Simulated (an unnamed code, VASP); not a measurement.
# SiSeS (1T-SiSSe, 3 layers, AA) in two plane-wave programs, part 2 of 2

Aim: how closely do two programs agree when they are given the same cell, functional and k mesh? Of the first pair: The structure shown is the start of the unnamed-code relaxation below; VASP solves that cell, so the two are compared at the walk's first step.

VASP 6.6.1 and the unnamed code.

So far: Set-up; the unnamed code: relaxation, PBE with D4.

### 3. VASP: single point, PBE with D4, start cell, pair 1

Level of this step: PBE with D4; plane waves and PAW (Se, Si, S) (VASP).

The same cell, functional, mesh and smearing now go to VASP, with its own data sets.

Lines of VASP's logs that name or quote its potential files are left out.

INCAR reads:

```
SYSTEM = SiSeS
PREC = Accurate
ENCUT = 400
EDIFF = 1E-06
NELM = 120
ISMEAR = -1
SIGMA = 0.05
LREAL = .FALSE.
ALGO = Normal
GGA = PE
IVDW = 13
NBANDS = 33
LORBIT = 11
LWAVE = .FALSE.
LCHARG = .FALSE.
ISIF = 2
LDIPOL = .TRUE.
IDIPOL = 3
DIPOL = 0.5 0.5 0.5
LVHAR = .TRUE.
LASPH = .TRUE.
GGA_COMPAT = .FALSE.
EFERMI = MIDGAP
NELMDL = -8
KPAR = 2
```

POSCAR reads:

```
SiSeS
1.0
    3.4050000000      0.0000000000      0.0000000000
   -1.7025000000      2.9488160000      0.0000000000
    0.0000000000      0.0000000000     54.7709300000
Se Si S
3 3 3
Direct
    0.6666667232      0.3333334464      0.3916311080
    0.6666667232      0.3333334464      0.4824391881
    0.6666667232      0.3333334464      0.5732472865
    0.0000000000      0.0000000000      0.4104223901
    0.0000000000      0.0000000000      0.5012304885
    0.0000000000      0.0000000000      0.5920385686
    0.3333334464      0.6666668927      0.4267527135
    0.3333334464      0.6666668927      0.5175608119
    0.3333334464      0.6666668927      0.6083688920
```

KPOINTS reads:

```
Automatic mesh
0
Gamma
9 9 1
0 0 0
```

Potentials, in the order of the species: Se, Si and S (PBE family, release 64).

Launch:

```console
mpirun -np 2 vasp_std
```

Numbers of over 12 decimals in the logs are rounded to 6 here.

What it wrote:

```text
[banner, memory and clock lines left out]
running    2 mpi-ranks, on    1 nodes
 distrk:  each k-point on    1 cores,    2 groups
 distr:  one band on    1 cores,    1 groups

 POSCAR found type information on POSCAR SeSiS
 POSCAR found :  3 types and       9 ions
 LDA part: xc-table for (Slater+PW92), standard interpolation
|                                                                             |
|           W    W    AA    RRRRR   N    N  II  N    N   GGGG   !!!           |
|           W    W   A  A   R    R  NN   N  II  NN   N  G    G  !!!           |
|           W    W  A    A  R    R  N N  N  II  N N  N  G       !!!           |
|           W WW W  AAAAAA  RRRRR   N  N N  II  N  N N  G  GGG   !            |
|           WW  WW  A    A  R   R   N   NN  II  N   NN  G    G                |
|           W    W  A    A  R    R  N    N  II  N    N   GGGG   !!!           |
|                                                                             |
|     One of the lattice vectors is very long (>50 A), but AMIN is rather     |
|     large. This can spoil convergence since charge sloshing might occur     |
|     along the long lattice vector. If problems with convergence are         |
|     observed, try to decrease AMIN to a smaller value (e.g. 0.01).          |
|     Note: This warning only applies if the self-consistency cycle is        |
|     used.                                                                   |
|                                                                             |

 POSCAR, INCAR and KPOINTS ok, starting setup
 FFT: planning ... GRIDC
 FFT: planning ... GRID_SOFT
 FFT: planning ... GRID
 WAVECAR not read
 entering main loop
       N       E                     dE             d eps       ncg     rms          rms(c)
DAV:   1     0.393138714057E+03    0.39314E+03   -0.14484E+04   840   0.873E+02
DAV:   2     0.160772348749E+02   -0.37706E+03   -0.36269E+03  1194   0.205E+02
DAV:   3    -0.345175211444E+02   -0.50595E+02   -0.49734E+02  1031   0.827E+01
DAV:   4    -0.361611188445E+02   -0.16436E+01   -0.16332E+01  1104   0.170E+01
DAV:   5    -0.362060624571E+02   -0.44944E-01   -0.44884E-01  1120   0.264E+00
DAV:   6    -0.362077396652E+02   -0.16772E-02   -0.16766E-02  1136   0.500E-01
DAV:   7    -0.362077972322E+02   -0.57567E-04   -0.57557E-04  1144   0.859E-02
DAV:   8    -0.362077999525E+02   -0.27203E-05   -0.27198E-05  1064   0.173E-02    0.243E+01
DAV:   9    -0.351845873112E+02    0.10232E+01   -0.14680E+00   958   0.538E+00    0.141E+01
DAV:  10    -0.350231936306E+02    0.16139E+00   -0.16243E+00   969   0.513E+00    0.258E+00
DAV:  11    -0.349953341500E+02    0.27859E-01   -0.18211E-01   940   0.208E+00    0.152E+00
DAV:  12    -0.349938001595E+02    0.15340E-02   -0.20199E-02  1032   0.106E+00    0.740E-01
DAV:  13    -0.349899845631E+02    0.38156E-02   -0.26008E-02   972   0.820E-01    0.234E-01
DAV:  14    -0.349903390382E+02   -0.35448E-03   -0.53757E-03   959   0.432E-01    0.189E-01
[...]
DAV:  21    -0.349906975602E+02   -0.33168E-04   -0.19472E-06   854   0.620E-03    0.495E-03
DAV:  22    -0.349907388199E+02   -0.41260E-04   -0.27421E-06   822   0.549E-03    0.386E-03
DAV:  23    -0.349907878935E+02   -0.49074E-04   -0.33434E-06   778   0.513E-03    0.205E-03
DAV:  24    -0.349907946492E+02   -0.67556E-05   -0.26240E-07   718   0.217E-03    0.152E-03
DAV:  25    -0.349908002686E+02   -0.56194E-05   -0.57687E-08   635   0.943E-04    0.128E-03
DAV:  26    -0.349908186230E+02   -0.18354E-04   -0.28791E-07   669   0.125E-03    0.694E-04
DAV:  27    -0.349908223406E+02   -0.37176E-05   -0.52547E-08   670   0.935E-04    0.732E-04
DAV:  28    -0.349908228375E+02   -0.49693E-06   -0.18043E-08   591   0.520E-04
   1 F= -.38569266E+02 E0= -.38565193E+02  d E =-.814511E-02
```

From OUTCAR (step 3):

```text
ion  position               nearest neighbor table
   1  0.667  0.333  0.392-   4 2.22   4 2.22   4 2.22   7 2.75   7 2.75   7 2.75
   2  0.667  0.333  0.482-   5 2.22   5 2.22   5 2.22   8 2.75   8 2.75   8 2.75
   3  0.667  0.333  0.573-   6 2.22   6 2.22   6 2.22   9 2.75   9 2.75   9 2.75
   4  0.000  0.000  0.410-   7 2.16   7 2.16   7 2.16   1 2.22   1 2.22   1 2.22
   5  0.000  0.000  0.501-   8 2.16   8 2.16   8 2.16   2 2.22   2 2.22   2 2.22
   6  0.000  0.000  0.592-   9 2.16   9 2.16   9 2.16   3 2.22   3 2.22   3 2.22
   7  0.333  0.667  0.427-   4 2.16   4 2.16   4 2.16   1 2.75   1 2.75   1 2.75
   8  0.333  0.667  0.518-   5 2.16   5 2.16   5 2.16   2 2.75   2 2.75   2 2.75
   9  0.333  0.667  0.608-   6 2.16   6 2.16   6 2.16   3 2.75   3 2.75   3 2.75

  LATTYP: Found a hexagonal cell.
 ALAT       =     3.4050000000
 C/A-ratio  =    16.0854419971

 Subroutine GETGRP returns: Found  6 space group operations
 (whereof  6 operations were pure point group operations)

The static configuration has the point symmetry C_3v.

 Found     12 irreducible k-points:

   k-points           NKPTS =     12   k-points in BZ     NKDIM =     12   number of bands    NBANDS=     33

   dimension x,y,z NGX =    24 NGY =   24 NGZ =  360
   dimension x,y,z NGXF=    48 NGYF=   48 NGZF=  720

   ENCUT  =  400.0 eV  29.40 Ry    5.42 a.u.   5.55  5.55 89.32*2*pi/ulx,y,z

   NELECT =      48.0000    total number of electrons

 k-points in reciprocal lattice and weights: Automatic mesh
   0.00000000  0.00000000  0.00000000       0.012
   0.11111111 -0.00000000  0.00000000       0.074
   0.22222222 -0.00000000  0.00000000       0.074
   0.33333333 -0.00000000  0.00000000       0.074
   0.44444444 -0.00000000  0.00000000       0.074
   0.11111111  0.11111111  0.00000000       0.074
   0.22222222  0.11111111  0.00000000       0.148
   0.33333333  0.11111111  0.00000000       0.148
   0.44444444  0.11111111  0.00000000       0.074
   0.22222222  0.22222222  0.00000000       0.074
   0.33333333  0.22222222  0.00000000       0.148
   0.33333333  0.33333333  0.00000000       0.025

 dipolmoment           0.000000      0.000000      0.011299 electrons x Angstroem

 average (electrostatic) potential at core
       1 -60.3119       2 -60.2703       3 -60.2078       4 -92.1484       5 -92.1059
       6 -92.0484       7 -93.7905       8 -93.7486       9 -93.6832

 E-fermi :  -1.4081

 k-point     1 :       0.0000    0.0000    0.0000
  band No.  band energies     occupation
    ...
     20      -4.4910      2.00000
     21      -4.4910      2.00000
     22      -3.2689      2.00000
     23      -2.5203      2.00000
     24      -1.9007      1.99989
     25      -0.1129      0.00000
     26      -0.0053      0.00000
     27       0.0726      0.00000
     28       0.5210      0.00000
     29       0.5962      0.00000
    ...

 k-point     2 :       0.1111   -0.0000    0.0000
  band No.  band energies     occupation
    ...
     20      -3.8955      2.00000
     21      -3.8284      2.00000
     22      -2.7833      2.00000
     23      -2.1080      2.00000
     24      -1.4813      1.62421
     25       0.5412      0.00000
     26       0.6239      0.00000
     27       0.7225      0.00000
     28       1.1536      0.00000
     29       1.2579      0.00000
    ...

 k-point     3 :       0.2222   -0.0000    0.0000
  band No.  band energies     occupation
    ...
     20      -3.3359      2.00000
     21      -3.2492      2.00000
     22      -2.8732      2.00000
     23      -2.3561      2.00000
     24      -1.8944      1.99988
     25      -0.0903      0.00000
     26       0.2660      0.00000
     27       0.6811      0.00000
     28       1.9598      0.00000
     29       2.0462      0.00000
    ...

  DFT-D4 for vdW energy calculation

  Edisp (eV):   -3.57844

  Total      33.16526    33.16525    33.67513     0.00000     0.00000    -0.00000
  in kB      96.62267    96.62264    98.10813     0.00000     0.00000    -0.00000
  external pressure =       97.12 kB  Pullay stress =        0.00 kB

  energy-cutoff  :      400.00
  volume of cell :      549.94
      direct lattice vectors                 reciprocal lattice vectors
     3.405000000  0.000000000  0.000000000     0.293685756  0.169559579  0.000000000
    -1.702500000  2.948816000  0.000000000     0.000000000  0.339119158  0.000000000
     0.000000000  0.000000000 54.770930000     0.000000000  0.000000000  0.018257861

 POSITION                                       TOTAL-FORCE (eV/Angst)
 -----------------------------------------------------------------------------------
      1.70250      0.98294     21.45000        -0.000000      0.000000     -6.300764
      1.70250      0.98294     26.42364         0.000000     -0.000000     -6.172745
      1.70250      0.98294     31.39729         0.000000     -0.000000     -6.199308
      0.00000      0.00000     22.47922        -0.000000     -0.000000      1.140368
      0.00000      0.00000     27.45286         0.000000     -0.000000      1.117715
      0.00000      0.00000     32.42650        -0.000000     -0.000000      1.087600
      0.00000      1.96588     23.37364        -0.000000     -0.000000      5.070137
      0.00000      1.96588     28.34729         0.000000      0.000000      5.054971
      0.00000      1.96588     33.32093        -0.000000     -0.000000      5.202026
 -----------------------------------------------------------------------------------
    total drift:                               -0.000001     -0.001372     -0.000359

  FREE ENERGIE OF THE ION-ELECTRON SYSTEM (eV)
  ---------------------------------------------------
  free  energy   TOTEN  =       -38.5692655344 eV

  energy  without entropy=      -38.5611204271  energy(sigma->0) =      -38.56519298

 vacuum level on the upper side and lower side of the slab         3.531         3.328

 total charge
# of ion       s       p       d       tot
------------------------------------------
    1        1.470   2.571   0.101   4.143
    2        1.472   2.573   0.103   4.148
    3        1.472   2.575   0.102   4.149
    4        0.689   0.949   0.000   1.639
    5        0.689   0.950   0.000   1.638
    6        0.688   0.950   0.000   1.638
    7        1.349   2.517   0.000   3.866
    8        1.350   2.515   0.000   3.865
    9        1.348   2.514   0.000   3.863
--------------------------------------------------
tot         10.528  18.115   0.305  28.948

[... 3 further parts left out ...]
```

### 4. Side by side

Known differences besides the potentials themselves: the unnamed code cuts the interaction across the vacuum, VASP repeats the sheet with a dipole correction (LDIPOL); the data sets hold 78 valence electrons in the unnamed code (on its default PAW (the set named soft_2) files) and 48 in VASP; the cutoff is 420 eV in the unnamed code and 400 eV in VASP. Total energies have different zeros and are not compared.

Forces (eV/Å; atoms numbered as in POSCAR):

| atom | unnamed code x, y, z | VASP x, y, z |
| --- | --- | --- |
| Se1 | 0.000, 0.000, -6.274 | 0.000, 0.000, -6.301 |
| Se2 | 0.000, 0.000, -6.147 | 0.000, 0.000, -6.173 |
| Se3 | 0.000, 0.000, -6.180 | 0.000, 0.000, -6.199 |
| Si4 | 0.000, 0.000, 1.103 | 0.000, 0.000, 1.140 |
| Si5 | 0.000, 0.000, 1.076 | 0.000, 0.000, 1.118 |
| Si6 | 0.000, 0.000, 1.042 | 0.000, 0.000, 1.088 |
| S7 | 0.000, 0.000, 5.094 | 0.000, 0.000, 5.070 |
| S8 | 0.000, 0.000, 5.072 | 0.000, 0.000, 5.055 |
| S9 | 0.000, 0.000, 5.216 | 0.000, 0.000, 5.202 |

The forces differ by 17 meV/Å r.m.s., which is 0.6 % of the r.m.s. force of 2.710 eV/Å (both taken over all components). Where the cell holds vacuum, a pressure given here is an average over it and none of the material.

### 5. The unnamed code: relaxation, PBE with D4

This run makes the geometry at which the two programs are then compared.

The structure compared here is the end of the unnamed-code relaxation.

This is the run of step 2 again, met here at its other cell.

### 6. VASP: single point, PBE with D4, relaxed cell, pair 2

The same cell, functional, mesh and smearing now go to VASP, with its own data sets.

INCAR is that of step 3.

POSCAR reads:

```
SiSeS
1.0
    3.3718474823      0.0000000000      0.0000000000
   -1.6859237412      2.9201055774      0.0000000000
    0.0000000000      0.0000000000     54.7709301911
Se Si S
3 3 3
Direct
    0.6666666667      0.3333333333      0.3671647882
    0.6666666667      0.3333333333      0.4747732030
    0.6666666667      0.3333333333      0.5823765876
    0.0000000000      0.0000000000      0.3937397503
    0.0000000000      0.0000000000      0.5013224860
    0.0000000000      0.0000000000      0.6089586226
    0.3333333333      0.6666666667      0.4174973378
    0.3333333333      0.6666666667      0.5251007387
    0.3333333333      0.6666666667      0.6327579243
```

KPOINTS is that of step 3.

Launch:

```console
mpirun -np 2 vasp_std
```

What it wrote:

```text
[banner, memory and clock lines left out]
running    2 mpi-ranks, on    1 nodes
[...]
LDA part: xc-table for (Slater+PW92), standard interpolation
 [... a notice as in an earlier step ...]

 POSCAR, INCAR and KPOINTS ok, starting setup
[...]
entering main loop
       N       E                     dE             d eps       ncg     rms          rms(c)
DAV:   1     0.350753488985E+03    0.35075E+03   -0.14129E+04   832   0.875E+02
DAV:   2     0.630569233906E+01   -0.34445E+03   -0.33065E+03  1179   0.194E+02
DAV:   3    -0.416033937413E+02   -0.47909E+02   -0.47170E+02   989   0.797E+01
DAV:   4    -0.432528620268E+02   -0.16495E+01   -0.16431E+01  1055   0.174E+01
[...]
DAV:  25    -0.427122843731E+02   -0.27774E-05   -0.47117E-08   648   0.800E-04    0.704E-04
DAV:  26    -0.427122896262E+02   -0.52531E-05   -0.83000E-08   639   0.828E-04    0.296E-04
DAV:  27    -0.427122902308E+02   -0.60460E-06   -0.16721E-08   583   0.473E-04
   1 F= -.45925779E+02 E0= -.45924945E+02  d E =-.166837E-02
```

OUTCAR, selected parts (step 6):

```text
  Edisp (eV):   -3.21349

  Total      -0.05139    -0.05139     0.02031     0.00000     0.00000     0.00000
  in kB      -0.15266    -0.15266     0.06034     0.00000     0.00000     0.00000
  external pressure =       -0.08 kB  Pullay stress =        0.00 kB

 POSITION                                       TOTAL-FORCE (eV/Angst)
 -----------------------------------------------------------------------------------
      1.68592      0.97337     20.10996        -0.000000      0.000000     -0.019979
      1.68592      0.97337     26.00377         0.000000      0.000000     -0.014935
      1.68592      0.97337     31.89731         0.000000     -0.000000     -0.005990
      0.00000      0.00000     21.56549        -0.000000      0.000000      0.031022
      0.00000      0.00000     27.45790        -0.000000      0.000000      0.037571
      0.00000      0.00000     33.35323         0.000000     -0.000000      0.037520
     -0.00000      1.94674     22.86672         0.000000     -0.000000     -0.025334
     -0.00000      1.94674     28.76026         0.000000     -0.000000     -0.022653
     -0.00000      1.94674     34.65674        -0.000000      0.000000     -0.017223
 -----------------------------------------------------------------------------------
    total drift:                               -0.000001     -0.000000      0.000108

  FREE ENERGIE OF THE ION-ELECTRON SYSTEM (eV)
  ---------------------------------------------------
  free  energy   TOTEN  =       -45.9257790858 eV

  energy  without entropy=      -45.9241107114  energy(sigma->0) =      -45.92494490

[... 1 part as in an earlier step ...]

[... 2 further parts left out ...]
[key lines of the parts left out:]
E-fermi :  -1.8283
```

### 7. Side by side

What differs besides the data sets and the points named for the pairs above, as far as they apply: the data sets hold 78 valence electrons in the unnamed code (on its default PAW (the set named soft_2) files) and 48 in VASP. Total energies have different zeros and are not compared.

Both answers:

| quantity | unnamed code | VASP | difference |
| --- | --- | --- | --- |
| gap on the k mesh (eV) | 0.372 | 0.389 | -0.017 |

The largest component of a force difference here is 37 meV/Å. A gap on the mesh is an upper bound, since the band edges may lie between its points. Where the cell holds vacuum, a pressure given here is an average over it and none of the material.

### 8. Outcome

```yaml
r_m_s_force_difference_single_point_pbe_with_d4_start_cell_pair_1: 0.64 % of the r.m.s. force
r_m_s_force_difference_single_point_pbe_with_d4_relaxed_cell_pair_2: 15 meV/Å
```

What this shows: The r.m.s. force difference is 15 meV/Å (single point, PBE with D4, relaxed cell, pair 2), beyond the 12 meV/Å picked in this series as the mark of a large difference. The data sets hold unlike numbers of valence electrons (78 in the unnamed code and 48 in VASP), so part of the differences may come from the potentials. What causes the difference of the single point, PBE with D4, relaxed cell, pair 2 pair stays open here. How closely two codes agree says nothing of how well the functional describes the real material.

[Lines on the potential files, build, host, timing and source positions are cut from VASP's logs without a mark.]

[Logs are printed without paths, hosts, clocks, repeated set-up lines and the standing remarks that a program may print on its own settings, such as how far it seeks lower states.]

[Hosts, paths, dates, database ids (printed as entryN), source tags and the programs' standing remarks are cut or masked in the printed files.]

[VASP runs that did not converge can be left out without a line of their own.]
